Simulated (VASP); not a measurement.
PbSe (rock salt), at 1.04 of the tabulated volume:

```
CELL_PARAMETERS angstrom
      0.00000     3.10027     3.10027
      3.10027     0.00000     3.10027
      3.10027     3.10027     0.00000
ATOMIC_POSITIONS crystal
  Pb 0.00000 0.00000 0.00000
  Se 0.50000 0.50000 0.50000
```

The highest filled band near L, direction across the valley's axis, from mBJ (TB09) with spin-orbit coupling in VASP (PAW); its two spin partners are averaged. The gap over the points computed is 0.50 eV, and the next band on that side lies 1.40 eV away at the edge.

Settings: 400 eV cut-off, 8×8×8 Γ-centred mesh, Gaussian smearing of 0.050 eV, potentials Pb_d Se.

```csv
distance from the edge in k (1/Å),distance in energy (meV)
0.012,6.2
0.018,13.7
0.025,25.8
0.035,48.6
0.050,92.2
0.070,162.1
```

Q: Fit E(1 + αE) = ħ²k²/2m* (ħ²/2m0 = 3.810 eV Å²) and predict the row at 0.095 1/Å.

A: Least squares on the energies gives the hole mass m* = 0.088 m0 and α = 1.92 per eV, and so 260.8 meV. The run gave 259.1 meV, -1.7 meV from the fit.

Left out are points under 3 meV from the edge, since the levels carry 0.1 meV, and points farther than half the way to the next band.

The compound is PbSe in the rock salt structure. The cell was not relaxed at this level.
